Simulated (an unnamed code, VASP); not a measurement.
# SnGe: VASP beside the unnamed code, part 2 of 2

Aim: how closely do two programs agree when they are given the same cell, functional and k mesh? The cell is generated by rule, not measured, and may not be a known phase. The cell is taken from a series of runs on this material, whose earlier steps may have relaxed or scaled it; both programs get it as it stands.

VASP 6.6.1 and the unnamed code.

So far: Starting point; VASP: zone-centre phonons, PBEsol.

## Step 2: VASP: zone-centre phonons, PBEsol (continued)

Level of this step: PBEsol; plane waves and PAW (Ge_d, Sn_d); invented cell (VASP).

Numbers of over 12 decimals in the logs are rounded to 6 here.

From OUTCAR (step 2):

```text
ion  position               nearest neighbor table
   1  0.387  0.613  0.250-   4 2.83   4 2.83   4 2.86   3 3.02   3 3.02   4 3.23
   2  0.613  0.387  0.750-   3 2.83   3 2.83   3 2.86   4 3.02   4 3.02   3 3.23
   3  0.143  0.857  0.750-   2 2.83   2 2.83   2 2.86   1 3.02   1 3.02   4 3.15   4 3.15   2 3.23

  LATTYP: Found a base centered orthorhombic cell.
 ALAT       =     5.6482030804
 B/A-ratio  =     1.0782909986
 C/A-ratio  =     0.9299494130

 Subroutine GETGRP returns: Found  8 space group operations
 (whereof  4 operations were pure point group operations)

The static configuration has the point symmetry C_2h.
 The point group associated with its full space group is D_2h.

 Found    155 irreducible k-points:

   k-points           NKPTS =    155   k-points in BZ     NKDIM =    155   number of bands    NBANDS=     34

   dimension x,y,z NGX =    30 NGY =   30 NGZ =   40
   dimension x,y,z NGXF=    60 NGYF=   60 NGZF=   80

   ENCUT  =  500.0 eV  36.75 Ry    6.06 a.u.   7.57  7.57  9.58*2*pi/ulx,y,z

   NELECT =      56.0000    total number of electrons

 k-points in reciprocal lattice and weights: Automatic mesh
   0.00000000  0.00000000  0.00000000       0.001
   0.10000000  0.00000000  0.00000000       0.005
   0.20000000  0.00000000  0.00000000       0.005
   0.30000000  0.00000000  0.00000000       0.005
   0.40000000  0.00000000  0.00000000       0.005
   0.50000000  0.00000000  0.00000000       0.003
   0.10000000  0.10000000  0.00000000       0.003
   0.20000000  0.10000000  0.00000000       0.005
   0.30000000  0.10000000  0.00000000       0.005
[...]
-0.40000000  0.40000000  0.50000000       0.003
   0.50000000  0.50000000  0.50000000       0.001

 average (electrostatic) potential at core
       1 -71.4383       2 -71.4383       3 -99.2657       4 -99.2657

  Total       -0.0356879     -0.0234132     -0.0196081      0.0000000      0.0000000      0.0000000
  in kB       -0.6329011     -0.4152170     -0.3477359      0.0000000      0.0000000      0.0000000
  external PRESSURE =      -0.4652847 kB  Pullay stress =       0.0000000 kB

  energy-cutoff  :      500.00
  volume of cell :       90.34
      direct lattice vectors                 reciprocal lattice vectors
     2.824101540 -3.045203270  0.000000000     0.177047458 -0.164192652  0.000000000
     2.824101540  3.045203270  0.000000000     0.177047458  0.164192652  0.000000000
     0.000000000  0.000000000  5.252543139     0.000000000  0.000000000  0.190383967

 POSITION                                       TOTAL-FORCE (eV/Angst)
 -----------------------------------------------------------------------------------
      2.82410      0.68923      1.31314         0.000000      0.001283      0.000000
      2.82410     -0.68923      3.93941         0.000000     -0.001283      0.000000
      2.82410      2.17350      3.93941         0.000000      0.001420      0.000000
      2.82410     -2.17350      1.31314         0.000000     -0.001420     -0.000000
 -----------------------------------------------------------------------------------
    total drift:                                0.000000      0.000000     -0.000000

 Eigenvectors and eigenvalues of the dynamical matrix
 ----------------------------------------------------

   1 f  =    5.039993 THz    31.667209 2PiTHz  168.116067 cm-1    20.843726 meV
             X         Y         Z           dx          dy          dz
      2.824102  0.689235  1.313136    -0.578681    0.000000    0.000000
      2.824102 -0.689235  3.939407     0.578681    0.000000    0.000000
      2.824102  2.173504  3.939407    -0.406360   -0.000000   -0.000000
      2.824102 -2.173504  1.313136     0.406360   -0.000000    0.000000

   2 f  =    4.858618 THz    30.527599 2PiTHz  162.066061 cm-1    20.093622 meV
             X         Y         Z           dx          dy          dz
      2.824102  0.689235  1.313136     0.556138    0.000000   -0.000000
      2.824102 -0.689235  3.939407     0.556138    0.000000   -0.000000
      2.824102  2.173504  3.939407    -0.436704   -0.000000    0.000000
      2.824102 -2.173504  1.313136    -0.436704   -0.000000   -0.000000

   3 f  =    3.811741 THz    23.949875 2PiTHz  127.145994 cm-1    15.764087 meV
             X         Y         Z           dx          dy          dz
      2.824102  0.689235  1.313136     0.000000    0.000000    0.481298
      2.824102 -0.689235  3.939407     0.000000   -0.000000   -0.481298
      2.824102  2.173504  3.939407    -0.000000    0.000000   -0.518027
      2.824102 -2.173504  1.313136     0.000000   -0.000000    0.518027

   4 f  =    3.510364 THz    22.056267 2PiTHz  117.093139 cm-1    14.517692 meV
             X         Y         Z           dx          dy          dz
      2.824102  0.689235  1.313136    -0.000000   -0.503962    0.000000
      2.824102 -0.689235  3.939407     0.000000    0.503962    0.000000
      2.824102  2.173504  3.939407     0.000000   -0.496007   -0.000000
      2.824102 -2.173504  1.313136     0.000000    0.496007    0.000000

   5 f  =    3.394430 THz    21.327834 2PiTHz  113.226004 cm-1    14.038229 meV
             X         Y         Z           dx          dy          dz
      2.824102  0.689235  1.313136    -0.000000   -0.557618    0.000000
      2.824102 -0.689235  3.939407     0.000000   -0.557618    0.000000
      2.824102  2.173504  3.939407    -0.000000    0.434813   -0.000000
      2.824102 -2.173504  1.313136    -0.000000    0.434813    0.000000

   6 f  =    2.836202 THz    17.820382 2PiTHz   94.605511 cm-1    11.729583 meV
             X         Y         Z           dx          dy          dz
      2.824102  0.689235  1.313136     0.000000    0.000000    0.556999
      2.824102 -0.689235  3.939407    -0.000000    0.000000    0.556999
      2.824102  2.173504  3.939407    -0.000000    0.000000   -0.435606
      2.824102 -2.173504  1.313136     0.000000   -0.000000   -0.435606

   7 f  =    2.390669 THz    15.021014 2PiTHz   79.744123 cm-1     9.887007 meV
             X         Y         Z           dx          dy          dz
      2.824102  0.689235  1.313136     0.000000    0.000000   -0.518027
      2.824102 -0.689235  3.939407    -0.000000   -0.000000    0.518027
      2.824102  2.173504  3.939407    -0.000000    0.000000   -0.481298
      2.824102 -2.173504  1.313136     0.000000   -0.000000    0.481298

   8 f  =    1.278777 THz     8.034791 2PiTHz   42.655397 cm-1     5.288593 meV
             X         Y         Z           dx          dy          dz
      2.824102  0.689235  1.313136    -0.406360   -0.000000   -0.000000
      2.824102 -0.689235  3.939407     0.406360    0.000000    0.000000
      2.824102  2.173504  3.939407     0.578681   -0.000000   -0.000000
      2.824102 -2.173504  1.313136    -0.578681   -0.000000    0.000000

   9 f  =    1.045427 THz     6.568611 2PiTHz   34.871688 cm-1     4.323536 meV
             X         Y         Z           dx          dy          dz
      2.824102  0.689235  1.313136    -0.000000    0.496007    0.000000
      2.824102 -0.689235  3.939407    -0.000000   -0.496007    0.000000
      2.824102  2.173504  3.939407    -0.000000   -0.503962    0.000000
      2.824102 -2.173504  1.313136    -0.000000    0.503962    0.000000

  10 f/i=    0.000048 THz     0.000303 2PiTHz    0.001609 cm-1     0.000200 meV
             X         Y         Z           dx          dy          dz
      2.824102  0.689235  1.313136    -0.000000    0.000000    0.435606
      2.824102 -0.689235  3.939407    -0.000000    0.000000    0.435606
      2.824102  2.173504  3.939407    -0.000000    0.000000    0.556999
      2.824102 -2.173504  1.313136    -0.000000    0.000000    0.556999

  11 f/i=    0.004888 THz     0.030711 2PiTHz    0.163041 cm-1     0.020215 meV
             X         Y         Z           dx          dy          dz
      2.824102  0.689235  1.313136     0.000000   -0.434813    0.000000
      2.824102 -0.689235  3.939407     0.000000   -0.434813    0.000000
      2.824102  2.173504  3.939407     0.000000   -0.557618    0.000000
      2.824102 -2.173504  1.313136     0.000000   -0.557618    0.000000

  12 f/i=    0.009503 THz     0.059708 2PiTHz    0.316979 cm-1     0.039300 meV
             X         Y         Z           dx          dy          dz
      2.824102  0.689235  1.313136     0.436704    0.000000    0.000000
      2.824102 -0.689235  3.939407     0.436704    0.000000    0.000000
      2.824102  2.173504  3.939407     0.556138    0.000000    0.000000
      2.824102 -2.173504  1.313136     0.556138    0.000000    0.000000

 ELASTIC MODULI CONTR FROM IONIC RELAXATION (kBar)
 Direction    XX          YY          ZZ          XY          YZ          ZX
 --------------------------------------------------------------------------------
 XX         -35.8714    108.1389    -10.7916      0.0000      0.0000      0.0000
 YY         108.1389   -394.6614     64.5606      0.0000     -0.0000      0.0000
 ZZ         -10.7916     64.5606    -18.1861     -0.0000      0.0000      0.0000
 XY           0.0000      0.0000     -0.0000     -1.5462     -0.0000      0.0000
 YZ           0.0000     -0.0000      0.0000     -0.0000    -55.6640      0.0000
 ZX           0.0000      0.0000      0.0000      0.0000      0.0000      0.0000
 --------------------------------------------------------------------------------
```

Energies printed during the response cycles are not total energies of the cell. The PAW data sets were made with PBE, which is usual practice but a small mismatch for other functionals.

## Step 3: unnamed code: zone-centre phonons, PBEsol

The unnamed code runs on its PAW soft_1 files.

The same cell, functional, mesh and smearing now go to the unnamed code, which takes its cutoff from its data sets.

input.yaml reads:

```yaml
crystal:
  lattice:
    - [2.8241015402, -3.04520327, 0.0]
    - [2.8241015402, 3.04520327, 0.0]
    - [0.0, 0.0, 5.2525431392]
  atoms:
    - { symbol: Ge, position: [0.3868327334, 0.6131672666, 0.25] }
    - { symbol: Ge, position: [0.6131672666, 0.3868327334, 0.75] }
    - { symbol: Sn, position: [0.1431266864, 0.8568733136, 0.75] }
    - { symbol: Sn, position: [0.8568733136, 0.1431266864, 0.25] }
kpoints:
  mp_grid: { grid: [10, 10, 8] }
hamiltonian:
  xc: pbesol
  pseudopotentials: { kind: paw, paw: { folder: soft_1 }, xc_functional: pbe }
scf:
  occupations: { method: methfessel_paxton, width: 0.2 }
output:
  eigenvalues: true
phonons:
  method: dfpt
```

Started as:

```sh
$ dft run input.yaml --threads 4 --pin off --max-ram 10240MiB --backend cpu --events-out ev --progress --plain --runs-dir out
```

Output:

```text
zone centre: on kpoints.mp_grid the ground state, and the responses unless they are solved on pairs of k-points, stand on 155 of the mesh's 800 k-points, reduced under 4 symmetry operations, with k and −k counted as one. Each operation leaves every solved displacement unchanged or reverses it
Engine: dft, aarch64-unknown-linux-gnu
Pseudopotentials: kind: paw
Pseudopotential: Ge, paw, valence charge 14, recommended cutoff 420 eV (normal), soft_1/Ge.paw
Pseudopotential: Sn, paw, valence charge 14, recommended cutoff 420 eV (normal), soft_1/Sn.paw
Functional definition: PBEsol
  exchange = pbesol_x
  correlation = pbesol_c
Crystal: 4 atoms, lattice volume = 90.343 Å³
Basis set: ecut = 420 eV, 1755 PW (Γ), exchange–correlation on 60×60×72 points (8 copies of the dense FFT grid, shifted against one another)
Bands: 34, of which v1, the nominal top of the filled ones, is band 28 counted from 1 (27 counted from 0)
Symmetry: 8 space group operations
k-points: 155 of 800 (irreducible under 4 space group operations, time reversal used)
Non-local potential: Ge, projectors of the file, l = 0: 2, l = 1: 2, l = 2: 3, l = 3: 1
Non-local potential: Sn, projectors of the file, l = 0: 2, l = 1: 2, l = 2: 2, l = 3: 1
PAW form: soft (Blöchl's): semilocal exchange-correlation on the pseudo side does not see the compensation charge
PAW frozen core: Ge, regenerated for the run's functional, and the local potential with it (the file was generated under x = pbe(κ = 0.804, μ = 0.219515), c = pbe(β = 0.066725))
PAW frozen core: Sn, regenerated for the run's functional, and the local potential with it (the file was generated under x = pbe(κ = 0.804, μ = 0.219515), c = pbe(β = 0.066725))
PAW one-centre angular grid: Ge, 590 points (default); XC on 64 Gauss nodes
PAW one-centre angular grid: Sn, 590 points (default); XC on 64 Gauss nodes
Initial density: superposition of atomic densities (chi_scale 0.1, normalization cell, long waves kept (reshape's long-wave potential 0.00 eV rms))
Initial wavefunctions: pseudopotential atomic-orbital guess
Functional: x = pbesol(κ = 0.804, μ = 0.123457), c = pbesol(β = 0.046)
SCF iter   1: F=—  HF=-20406.334688 eV  |F-HF|=—  |Δ(HF+E_count)|=         —  Δρ=1.66e-2  dr2=2.44e-1  ethr=3.10e-3  ⟨swp⟩=6.0  Hψ=20894  notcnv=0
preconditioner: auto → Kerker (q_TF=auto, 2.519 Å⁻¹)  [metal: Δε(μ)=0.017 eV  Ē_g=20.587 eV  σ=0.200 eV  W_gap=0.07  n_scr=24 (ndim 8)  ℏωp=29.2 eV  f_vac=0.000  D(μ)=1.58/eV (n_scr^D=6)]
SCF iter   2: F=—  HF=-20406.295393 eV  |F-HF|=—  |Δ(HF+E_count)|=   3.93e-2  S|Δr|=    0.00e0  Δρ=1.07e-2  dr2=9.69e-2  ethr=4.35e-4  ⟨swp⟩=1.0  Hψ=6510  notcnv=0
SCF iter   3: F=—  HF=-20406.282825 eV  |F-HF|=—  |Δ(HF+E_count)|=   1.26e-2  S|Δr|=    0.00e0  Δρ=2.02e-3  dr2=3.29e-3  ethr=1.73e-4  ⟨swp⟩=3.0  Hψ=9639  notcnv=0
SCF iter   4: F=—  HF=-20406.280705 eV  |F-HF|=—  |Δ(HF+E_count)|=   2.12e-3  S|Δr|=    0.00e0  Δρ=6.07e-4  dr2=2.44e-4  ethr=5.88e-6  ⟨swp⟩=2.0  Hψ=9479  notcnv=0
SCF iter   5: F=—  HF=-20406.280632 eV  |F-HF|=—  |Δ(HF+E_count)|=   7.31e-5  S|Δr|=    0.00e0  Δρ=1.95e-4  dr2=2.39e-5  ethr=4.37e-7  ⟨swp⟩=2.0  Hψ=9483  notcnv=0
SCF iter   6: F=—  HF=-20406.280640 eV  |F-HF|=—  |Δ(HF+E_count)|=   8.11e-6  S|Δr|=    0.00e0  Δρ=2.91e-5  dr2=1.10e-6  ethr=4.27e-8  ⟨swp⟩=3.0  Hψ=9904  notcnv=0
SCF iter   7: F=—  HF=-20406.280640 eV  |F-HF|=—  |Δ(HF+E_count)|=   6.93e-7  S|Δr|=    0.00e0  Δρ=9.97e-6  dr2=9.04e-8  ethr=1.96e-9  ⟨swp⟩=2.0  Hψ=9498  notcnv=0  defer=25
SCF iter   8: F=—  HF=-20406.280640 eV  |F-HF|=—  |Δ(HF+E_count)|=   4.15e-8  S|Δr|=    0.00e0  Δρ=1.96e-6  dr2=4.39e-9  ethr=1.61e-10  ⟨swp⟩=2.0  Hψ=9481  notcnv=0  defer=25
SCF iter   9: F=—  HF=-20406.280640 eV  |F-HF|=—  |Δ(HF+E_count)|=   1.30e-9  S|Δr|=    0.00e0  Δρ=3.93e-7  dr2=1.90e-10  ethr=7.85e-12  ⟨swp⟩=2.0  Hψ=9455  notcnv=0  defer=25
SCF iter  10: F=—  HF=-20406.280640 eV  |F-HF|=—  |Δ(HF+E_count)|=  5.46e-11  S|Δr|=    0.00e0  Δρ=1.07e-7  dr2=1.32e-11  ethr=1.00e-12  ⟨swp⟩=2.0  Hψ=9494  notcnv=0  defer=25
SCF iter  11: F=-20406.280640 eV  HF=-20406.280640 eV  |F-HF|=3.64e-12  |Δ(HF+E_count)|=  7.28e-12  S|Δr|=    0.00e0  Δρ=2.68e-8  dr2=8.66e-13  ethr=1.00e-12  ⟨swp⟩=9.7  Hψ=24445  notcnv=0
SCF 1 converged in 11 iterations: F = -20406.280640 eV  dr2 = 8.66e-13
  greatest PAW one-centre occupation: 0.998 electrons in one spin orbital (limit 2), on the Ge atom at site 1 (counted from 0), in its partial waves of l = 2
DFPT response loops at Γ: preconditioner auto → Kerker (q_TF=auto, 2.519 Å⁻¹) (partly filled bands, converged f_vac=0.000); β = 1.00, the filter's whole step (`scf.mixing.beta` (0.50) is not read by the response loops under this deck's `scf.mixing.preconditioner`; to damp them name `kerker` or `kerker_dos`, under which they read `scf.mixing.beta`, and type it under 1.00, their step now; both keys bind the ground state too); Broyden in place of MSR1
SCF converged after 11 iterations
Stability not checked: this state was not tested for a lower state beside it, because cold or Methfessel-Paxton smearing, or corrected tetrahedra, fill the levels in a way that the test cannot read (fill_not_monotonic; see scf.lower_state_search)
Free energy (F): -20406.280640 eV
Harris-Foulkes:  -20406.280640 eV  (|F-HF|=3.64e-12)
Internal energy: -20406.282083 eV  (E = F + TS)
E sigma→0 (E₀):  -20406.281001 eV
Entropy (-TS):   0.001442 eV (0.361 meV/atom)
Fermi energy:    10.935929 eV
--- Per-component energies (eV) ---
  E_band       = -384.283734
  E_kinetic    = 521.130654
  E_local      = -5940.972189  (includes V_loc(G=0)·N_el)
  E_nonlocal   = 726.676956
  E_hartree    = 2909.531603
  E_xc         = -393.287553
  E_vxc        = -293.010307  (∫ρ·V_xc dr)
  E_paw        = -12529.194659  (= ΣΔE_a)
  E_vpaw       = -1217.172631  (= ΣTr[D̂ρ^β])
  E_aug_tail   = 0.000613  (compensation charges beyond the density's cutoff)
  E_ewald      = -5702.573062
  E_core_change = 2.405555  (= ΣΔE_core)
  E_smearing   = 0.001442  (= −TS)
  E_closure    = 0.000000  (closes the sum)
  Σ components = -20406.280640   (vs F -20406.280640, Δ=0.00e0)
--- Band table (eV; the first three rows and the last of 155) ---
  k-point 0: bands = [... 24 lower, 6.5127, 8.9269, 9.0304, 11.6082, 11.7217, 13.0586, 13.3076, 14.7803, ... 2 higher]
  k-point 1: bands = [... 24 lower, 6.7031, 8.9547, 9.0514, 10.8868, 11.0150, 13.8505, 14.1479, 14.9410, ... 2 higher]
  k-point 2: bands = [... 24 lower, 8.0209, 9.0265, 9.1025, 9.8778, 10.0088, 14.7107, 14.7405, 14.7565, ... 2 higher]
  k-point 154: bands = [... 24 lower, 5.9360, 5.9360, 6.8443, 6.8443, 14.0660, 14.0660, 15.4637, 15.4637, ... 2 higher]
--- Phonons (Γ-DFPT): 6 representative perturbations + reference, on 155 of 800 k-points (Σ response iterations 18) ---
  k mesh reduced under 4 symmetry operations, with k and −k counted as one. Each operation leaves every solved displacement unchanged or reverses it
  ASR residual: 5.698e-5 → 0.000e0 eV/Å²; symmetrization residual: 1.253e-5 eV/Å²
  ASR residual per site (eV/Å²): 5.20e-5 5.20e-5 5.70e-5 5.70e-5
  Γ frequencies (cm⁻¹): 0.00 0.00 0.00 33.32 40.78 78.71 94.25 112.30 116.38 125.28 161.70 167.90
  non-analytic LO–TO correction: not included (Born effective charges unavailable; polar crystals: no LO–TO splitting at Γ)
```

Wall time 70 s (4 threads of Arm Neoverse V2, shared host); peak memory 1.7 GiB.

In the SCF lines HF is the Harris–Foulkes energy and dr2 the Hartree energy of the density residual, in eV; the loop may stop once dr2 is under the threshold and the program's other checks hold. Hψ counts applications of the Hamiltonian.

## Step 4: Comparison

Known differences besides the PAW data sets themselves: the cutoff is 420 eV in the unnamed code and 500 eV in VASP; the unnamed code makes its cores anew for this functional, VASP keeps those of its PBE data sets. Total energies have different zeros and are not compared.

Compared:

| quantity | unnamed code | VASP | difference |
| --- | --- | --- | --- |
| mode 4 (cm⁻¹) | 33.3 | 34.9 | -1.6 |
| mode 5 (cm⁻¹) | 40.8 | 42.7 | -1.9 |
| mode 6 (cm⁻¹) | 78.7 | 79.7 | -1.30 % |
| mode 7 (cm⁻¹) | 94.2 | 94.6 | -0.38 % |
| mode 8 (cm⁻¹) | 112.3 | 113.2 | -0.82 % |
| mode 9 (cm⁻¹) | 116.4 | 117.1 | -0.61 % |
| mode 10 (cm⁻¹) | 125.3 | 127.1 | -1.47 % |
| mode 11 (cm⁻¹) | 161.7 | 162.1 | -0.23 % |
| mode 12 (cm⁻¹) | 167.9 | 168.1 | -0.13 % |

## Step 5: What came out

| Item | Value |
| --- | --- |
| difference in mode 5 (zone-centre phonons, PBEsol) | -1.9 cm⁻¹ |
| difference in mode 10 (zone-centre phonons, PBEsol) | -1.5 % |

In words: The difference in mode 5 is -1.9 cm⁻¹ (zone-centre phonons, PBEsol). Among the rows given in per cent, the largest difference of the zone-centre phonons, PBEsol pair is in mode 10, -1.5 %. Differences of this kind measure data sets and numerical settings, not the functional's error against experiment.

[Lines on the potential files, build, host, timing and source positions are cut from VASP's logs without a mark.]

[Logs are printed without paths, hosts, clocks, repeated set-up lines and the standing remarks that a program may print on its own settings, such as how far it seeks lower states.]

[Hosts, paths, dates, database ids (printed as entryN), source tags and the programs' standing remarks are cut or masked in the printed files.]
